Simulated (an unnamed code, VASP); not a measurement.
# GeSe (puckered GeSe bilayer, AB): VASP beside the unnamed code, part 2 of 2

One calculation is typed for both programs; each brings its own data sets. How far apart do they land? The structure shown is the start of the unnamed-code relaxation below; VASP solves that cell, so the two are compared at the walk's first step.

VASP 6.6.1 and the unnamed code.

So far: The starting structure; the unnamed code: relaxation, PBE with D3(BJ); VASP: single point, PBE with D3(BJ), start cell.

### 3. VASP: single point, PBE with D3(BJ), start cell (continued)

Level of this step: PBE with D3(BJ); plane waves and PAW (Ge_d, Se) (VASP).

Numbers of over 12 decimals in the logs are rounded to 6 here.

Parts of OUTCAR (step 3):

```text
ion  position               nearest neighbor table
   1  0.060  0.000  0.414-   6 2.55   5 2.57   5 2.57
   2  0.560  0.500  0.468-   5 2.55   6 2.57   6 2.57
   3  0.060  0.500  0.532-   8 2.55   7 2.57   7 2.57
   4  0.560  0.000  0.586-   7 2.55   8 2.57   8 2.57
   5  0.440  0.500  0.416-   2 2.55   1 2.57   1 2.57
   6  0.940  0.000  0.466-   1 2.55   2 2.57   2 2.57
   7  0.440  0.000  0.534-   4 2.55   3 2.57   3 2.57
   8  0.940  0.500  0.584-   3 2.55   4 2.57   4 2.57

  LATTYP: Found a simple orthorhombic cell.
 ALAT       =     3.9800000000
 B/A-ratio  =     1.0703517588
 C/A-ratio  =    11.9075376884

 Subroutine GETGRP returns: Found  4 space group operations
 (whereof  2 operations were pure point group operations)

The static configuration has the point symmetry C_1h.
 The point group associated with its full space group is C_2v.

 Found     25 irreducible k-points:

   k-points           NKPTS =     25   k-points in BZ     NKDIM =     25   number of bands    NBANDS=     49

   dimension x,y,z NGX =    28 NGY =   28 NGZ =  320
   dimension x,y,z NGXF=    56 NGYF=   56 NGZF=  640

   ENCUT  =  410.0 eV  30.13 Ry    5.49 a.u.   7.03  6.57 78.24*2*pi/ulx,y,z

   NELECT =      80.0000    total number of electrons

 k-points in reciprocal lattice and weights: Automatic mesh
   0.00000000  0.00000000  0.00000000       0.016
   0.12500000  0.00000000  0.00000000       0.031
   0.25000000  0.00000000  0.00000000       0.031
   0.37500000  0.00000000  0.00000000       0.031
   0.50000000  0.00000000  0.00000000       0.016
   0.00000000  0.12500000  0.00000000       0.031
   0.12500000  0.12500000  0.00000000       0.062
   0.25000000  0.12500000  0.00000000       0.062
   0.37500000  0.12500000  0.00000000       0.062
[...]
0.37500000  0.50000000  0.00000000       0.031
   0.50000000  0.50000000  0.00000000       0.016

 dipolmoment           0.000000      0.000000     -0.000000 electrons x Angstroem

 average (electrostatic) potential at core
       1 -81.7028       2 -81.7452       3 -81.7452       4 -81.7028       5 -60.8140
       6 -60.8641       7 -60.8641       8 -60.8140

 E-fermi :  -2.1108

 k-point     1 :       0.0000    0.0000    0.0000
  band No.  band energies     occupation
    ...
     36      -4.5738      2.00000
     37      -4.1644      2.00000
     38      -4.0890      2.00000
     39      -2.9314      2.00000
     40      -2.8853      2.00000
     41      -1.4086      0.00000
     42      -0.3974      0.00000
     43      -0.2527      0.00000
     44      -0.1573      0.00000
     45       0.2890      0.00000
    ...

 k-point     2 :       0.1250    0.0000    0.0000
  band No.  band energies     occupation
    ...
     36      -4.5539      2.00000
     37      -3.9145      2.00000
     38      -3.8060      2.00000
     39      -3.1353      2.00000
     40      -2.9874      2.00000
     41      -1.3212      0.00000
     42      -0.3719      0.00000
     43      -0.1402      0.00000
     44      -0.0751      0.00000
     45       0.1498      0.00000
    ...

 k-point     3 :       0.2500    0.0000    0.0000
  band No.  band energies     occupation
    ...
     36      -4.5430      2.00000
     37      -3.7143      2.00000
     38      -3.5062      2.00000
     39      -3.1484      2.00000
     40      -3.0488      2.00000
     41      -1.0558      0.00000
     42      -1.0202      0.00000
     43      -0.5948      0.00000
     44      -0.1978      0.00000
     45       0.2571      0.00000
    ...

 Edisp (eV)   -2.34229

  Total       2.73878     0.79539     0.23746     0.00000     0.00000     0.00000
  in kB       5.46097     1.58596     0.47349     0.00000     0.00000     0.00000
  external pressure =        2.51 kB  Pullay stress =        0.00 kB

  energy-cutoff  :      410.00
  volume of cell :      803.52
      direct lattice vectors                 reciprocal lattice vectors
     4.260000000  0.000000000  0.000000000     0.234741784  0.000000000  0.000000000
     0.000000000  3.980000000  0.000000000     0.000000000  0.251256281  0.000000000
     0.000000000  0.000000000 47.392000000     0.000000000  0.000000000  0.021100608

 POSITION                                       TOTAL-FORCE (eV/Angst)
 -----------------------------------------------------------------------------------
      0.25560      0.00000     19.60000        -0.514602      0.000000     -0.037351
      2.38560      1.99000     22.19600        -0.435939      0.000000      0.241249
      0.25560      1.99000     25.19600        -0.435939      0.000000     -0.241249
      2.38560      0.00000     27.79200        -0.514602      0.000000      0.037351
      1.87440      1.99000     19.70000         0.483841      0.000000     -0.135909
      4.00440      0.00000     22.09600         0.466699      0.000000      0.064518
      1.87440      0.00000     25.29600         0.466699      0.000000     -0.064518
      4.00440      1.99000     27.69200         0.483841      0.000000      0.135909
 -----------------------------------------------------------------------------------
    total drift:                               -0.002412      0.000000      0.000104

  FREE ENERGIE OF THE ION-ELECTRON SYSTEM (eV)
  ---------------------------------------------------
  free  energy   TOTEN  =       -35.9493383623 eV

  energy  without entropy=      -35.9493379887  energy(sigma->0) =      -35.94933818

 vacuum level on the upper side and lower side of the slab         2.039         2.039

 total charge
# of ion       s       p       d       tot
------------------------------------------
    1        1.319   0.815  10.021  12.155
    2        1.315   0.811  10.025  12.151
    3        1.315   0.811  10.025  12.151
    4        1.319   0.815  10.021  12.155
    5        1.473   2.325   0.033   3.831
    6        1.475   2.318   0.036   3.828
    7        1.475   2.318   0.036   3.828
    8        1.473   2.325   0.033   3.831
--------------------------------------------------
tot         11.164  12.536  40.230  63.930

[... 3 further parts left out ...]
```

### 4. Comparison

Known differences besides the potentials themselves: the unnamed code cuts the interaction across the vacuum, VASP repeats the sheet with a dipole correction (LDIPOL); the data sets hold 120 valence electrons in the unnamed code (on its default PAW (the set named soft_2) files) and 80 in VASP; the cutoff is 420 eV in the unnamed code and 410 eV in VASP. Total energies have different zeros and are not compared.

Forces (eV/Å; atoms numbered as in POSCAR):

```tsv
atom	unnamed code x, y, z	VASP x, y, z
Ge1	-0.501, 0.000, -0.025	-0.515, 0.000, -0.037
Ge2	-0.424, 0.000, 0.223	-0.436, 0.000, 0.241
Ge3	-0.424, 0.000, -0.223	-0.436, 0.000, -0.241
Ge4	-0.501, 0.000, 0.025	-0.515, 0.000, 0.037
Se5	0.471, 0.000, -0.123	0.484, 0.000, -0.136
Se6	0.454, 0.000, 0.051	0.467, 0.000, 0.065
Se7	0.454, 0.000, -0.051	0.467, 0.000, -0.065
Se8	0.471, 0.000, 0.123	0.484, 0.000, 0.136
```

The forces differ by 11 meV/Å r.m.s., which is 3.9 % of the r.m.s. force of 0.287 eV/Å (both taken over all components). Where the cell holds vacuum, a pressure given here is an average over it and none of the material.

### 5. What came out

| Property | Result |
| --- | --- |
| r.m.s. force difference (single point, PBE with D3(BJ), start cell) | 3.9 % of the r.m.s. force |

The r.m.s. force difference is 3.9 % of the r.m.s. force (single point, PBE with D3(BJ), start cell), beyond the 3 % picked in this series as the mark of a large difference. The data sets hold unlike numbers of valence electrons (120 in the unnamed code and 80 in VASP), so part of the differences may come from the potentials. How closely two codes agree says nothing of how well the functional describes the real material.

Wall times of the underlying runs (GeSe, 8 atoms, k-mesh 8×8×1), on shared hosts:

| program | run | level | cutoff | hardware | wall time |
| --- | --- | --- | --- | --- | --- |
| VASP | SCF | PBE+D3(BJ) | 410 eV | 2 MPI ranks of Intel Xeon Platinum 8488C (Sapphire Rapids) | not given |
| unnamed code | cell relaxation | PBE-D3(BJ) | 420 eV | 4 threads of Arm Neoverse V1 | 5.9 min |

[Lines on the potential files, build, host, timing and source positions are cut from VASP's logs without a mark.]

[Logs are printed without paths, hosts, clocks, repeated set-up lines and the standing remarks that a program may print on its own settings, such as how far it seeks lower states.]

[Hosts, paths, dates, database ids (printed as entryN), source tags and the programs' standing remarks are cut or masked in the printed files.]

[VASP runs that did not converge can be left out without a line of their own.]
